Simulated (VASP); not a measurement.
Calculation: AM05 GGA, VASP's PBE PAW potentials (set 64) (plane waves; VASP 6.6.1).

Input for VASP

File KPOINTS:
```
k-points along high-symmetry lines
10
Line-mode
Reciprocal
  0.000000   0.000000   0.000000 ! GAMMA
  0.500000  -0.000000   0.000000 ! M

  0.500000  -0.000000   0.000000 ! M
  0.333333   0.333333   0.000000 ! K

  0.333333   0.333333   0.000000 ! K
  0.000000   0.000000   0.000000 ! GAMMA

  0.000000   0.000000   0.000000 ! GAMMA
  0.000000   0.000000   0.500000 ! A

  0.000000   0.000000   0.500000 ! A
  0.500000  -0.000000   0.500000 ! L

  0.500000  -0.000000   0.500000 ! L
  0.333333   0.333333   0.500000 ! H

  0.333333   0.333333   0.500000 ! H
  0.000000   0.000000   0.500000 ! A

  0.500000  -0.000000   0.500000 ! L
  0.500000  -0.000000   0.000000 ! M

  0.333333   0.333333   0.500000 ! H
  0.333333   0.333333   0.000000 ! K
```

POSCAR:
```
CdI2
1
    2.1326950217    -3.6939364258     0.0000000000
    2.1326950217     3.6939364258    -0.0000000000
   -0.0000000000     0.0000000000     8.5038853735
Cd I
1 2
Direct
  1.0000000000   1.0000000000   0.0000000000
  0.3333330000   0.6666670000   0.1997980343
  0.6666670000   0.3333330000   0.8002019657
```

**INCAR**
```
# general
SYSTEM  = CdI2
PREC    = Accurate
ENCUT   = 520   # plane-wave cut-off (eV)
LREAL   = .False.   # projection in real space or not
LASPH   = .True.   # aspherical one-centre terms
ICHARG  = 11   # fixed density

# electronic loop
EDIFF   = 1E-7   # SCF stop (eV)
NELM    = 100   # most electronic steps
ALGO    = Normal   # blocked Davidson
LMAXMIX = 4   # l cut-off of mixed one-centre charges

# smearing
ISMEAR  = 0   # Gaussian
SIGMA   = 0.05   # width (eV)

# functional
GGA     = AM

# output
LWAVE   = .False.
LCHARG  = .False.
LORBIT  = 11
```

POTCAR, in this order: Cd I (PBE.64 set). Program: vasp_std. Read from the step before: CHGCAR.

Output of the run:

**OSZICAR**
```
       N       E                     dE             d eps       ncg     rms          rms(c)
DAV:   1     0.165601439707E+03    0.16560E+03   -0.11297E+04  3060   0.126E+03
DAV:   2     0.496602650197E+01   -0.16064E+03   -0.15764E+03  3836   0.273E+02
DAV:   3    -0.490474708626E+01   -0.98708E+01   -0.98548E+01  3566   0.689E+01
DAV:   4    -0.509349113749E+01   -0.18874E+00   -0.18871E+00  4796   0.868E+00
DAV:   5    -0.509442222186E+01   -0.93108E-03   -0.93104E-03  3997   0.620E-01
DAV:   6    -0.509444990337E+01   -0.27682E-04   -0.27681E-04  4814   0.801E-02
DAV:   7    -0.509445004666E+01   -0.14329E-06   -0.14328E-06  3975   0.595E-03
DAV:   8    -0.509445004985E+01   -0.31914E-08   -0.31995E-08  3418   0.795E-04
   1 F= -.50944500E+01 E0= -.50944500E+01  d E =-.379727E-15
```

File OUTCAR:
```
 val. band max:        0.2420787545   @ k =   0.1111   0.0000   0.0000

 cond. band min:       2.7177377887   @ k =   0.5000   0.0000   0.5000



 k-point     1 :       0.0000    0.0000    0.0000
  band No.  band energies     occupation
      1     -11.7098      2.00000
      2     -11.1802      2.00000
      3      -7.2490      2.00000
      4      -7.2490      2.00000
      5      -7.1260      2.00000
      6      -7.0489      2.00000
      7      -7.0489      2.00000
      8      -3.0579      2.00000
      9      -0.4084      2.00000
     10      -0.0521      2.00000
     11      -0.0521      2.00000
     12       0.2261      2.00000
     13       0.2261      2.00000
     14       2.9667      0.00000
     15       4.7531      0.00000
     16       6.5000      0.00000
     17       6.5010      0.00000

 k-point     2 :       0.0556    0.0000    0.0000
  band No.  band energies     occupation
      1     -11.6952      2.00000
      2     -11.1769      2.00000
      3      -7.2465      2.00000
      4      -7.2419      2.00000
      5      -7.1230      2.00000
      6      -7.0498      2.00000
      7      -7.0487      2.00000
      8      -3.0537      2.00000
      9      -0.3999      2.00000
     10      -0.2036      2.00000
     11      -0.1043      2.00000
     12       0.1376      2.00000
     13       0.2353      2.00000
     14       3.0784      0.00000
     15       4.8891      0.00000
     16       6.2574      0.00000
     17       6.5536      0.00000

 k-point     3 :       0.1111    0.0000    0.0000
  band No.  band energies     occupation
      1     -11.6526      2.00000
      2     -11.1673      2.00000
      3      -7.2396      2.00000
      4      -7.2215      2.00000
      5      -7.1143      2.00000
      6      -7.0522      2.00000
      7      -7.0475      2.00000
      8      -3.0447      2.00000
      9      -0.5794      2.00000
     10      -0.3603      2.00000
     11      -0.2322      2.00000
     12      -0.1110      2.00000
...
```

The density is held fixed in this step, so its total energy and stress have no physical meaning. Without a dispersion term in the relaxation, distances and binding between the weakly bound layers, chains or molecules are unreliable, and so is what depends on them. Unless said otherwise, spin-orbit coupling is left out, though it shifts the bands of the heavy elements here.

The compound is CdI2 in the 1T layered structure. It was relaxed first, which changed the volume by +25 %.
